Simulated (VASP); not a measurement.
```
Li2S
1.0
    0.00000     2.51147     2.51147
    2.51147     0.00000     2.51147
    2.51147     2.51147     0.00000
Li S
2 1
Cartesian
  1.25574   1.25574   1.25574
  3.76721   3.76721   3.76721
  0.00000   0.00000   0.00000
```

These are PBEsol GGA, VASP's PBE PAW potentials (set 64) (plane waves; VASP) values and carry that method's errors. Numerical set-up: 620 eV cut-off, 8×8×8 Γ-centred mesh, Gaussian smearing of 0.050 eV, potentials Li_sv S.

Energy and stress use the plane-wave basis of the starting cell, which is already compressed, to about 30 GPa.

Q: The ions, cell shape and volume at an external pressure of 45.0 GPa are relaxed. Predict the relaxed structure.

A: 
```
Li2S
1.0
    0.00000     2.43632     2.43632
    2.43632     0.00000     2.43632
    2.43632     2.43632     0.00000
Li S
2 1
Direct
  0.25000   0.25000   0.25000
  0.75000   0.75000   0.75000
  0.00000   0.00000   0.00000
```
Space group Fm-3m (225), at a tolerance of 0.03 Å.

Q: How do energy and volume change from the first to the last step?

A: The energy (σ→0) changes by +212.9 meV/atom and the volume by -8.7 %, in 3 ionic steps.

The compound is Li2S in the antifluorite structure. This run relaxes it under an external pressure of 45 GPa. Symmetry was kept, so distortions that lower it aren't found. Real Li2S turns into denser structures at much lower pressure, so this isn't its stable phase at 45 GPa.
